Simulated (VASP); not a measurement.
Method: PBE GGA, VASP's PBE PAW potentials (set 64) (plane waves; VASP).

VASP input:

File POSCAR:
```
Ca
5.6399120
  0.0000000000   0.5000000000   0.4861879051
  0.4959378799   0.0000000000   0.4861879051
  0.4959378799   0.5000000000   0.0000000000
Ca
1
Cartesian
  0.0000000000   0.0000000000   0.0000000000
```

**KPOINTS**
```
Automatic mesh
0
Gamma
10 10 10
0 0 0
```

**INCAR**
```
EDIFF = 1E-6   # SCF stop (eV)
SIGMA = 0.1
ENCUT = 200   # plane-wave cut-off (eV)
LWAVE = .FALSE.
NELM = 100
ISMEAR = 1   # Methfessel-Paxton
ISIF = 2
SYSTEM = Ca
ALGO = Normal   # blocked Davidson
GGA = PE
PREC = Accurate
LASPH = .TRUE.   # aspherical one-centre terms
LREAL = .FALSE.
LCHARG = .FALSE.
```

POTCAR, in this order: Ca_sv (PBE.64 set). Program: vasp_std.

At this cut-off the stress carries a Pulay error, which pulls relaxed volumes low.

**Question.** Estimate the energy per atom (σ→0), pressure.

**Answer.** 
The energy per atom (σ→0) is -2.032 eV/atom and the pressure comes out as -3.70 GPa.

**OSZICAR**
```
...
DAV:   6    -0.202287555497E+01    0.16243E-01   -0.94432E-03  3707   0.102E+00    0.152E+00
DAV:   7    -0.203148342018E+01   -0.86079E-02   -0.10650E-02  3591   0.998E-01    0.855E-02
DAV:   8    -0.203150836464E+01   -0.24944E-04   -0.20683E-03  3782   0.463E-01    0.277E-02
DAV:   9    -0.203155055826E+01   -0.42194E-04   -0.11211E-04  4438   0.580E-02    0.190E-02
DAV:  10    -0.203156609197E+01   -0.15534E-04   -0.41432E-05  4904   0.657E-02    0.177E-02
DAV:  11    -0.203156108424E+01    0.50077E-05   -0.69140E-06  3929   0.283E-02    0.168E-03
DAV:  12    -0.203156091029E+01    0.17395E-06   -0.12871E-07  2264   0.378E-03
   1 F= -.20315609E+01 E0= -.20317153E+01  d E =0.463128E-03
```

The crystal is fcc Ca with its cell strained to a face-centred orthorhombic one. The cell was not relaxed at this level. The run is one of a series of settings (ENCUT = 200 against the base run), some of them coarse on purpose.
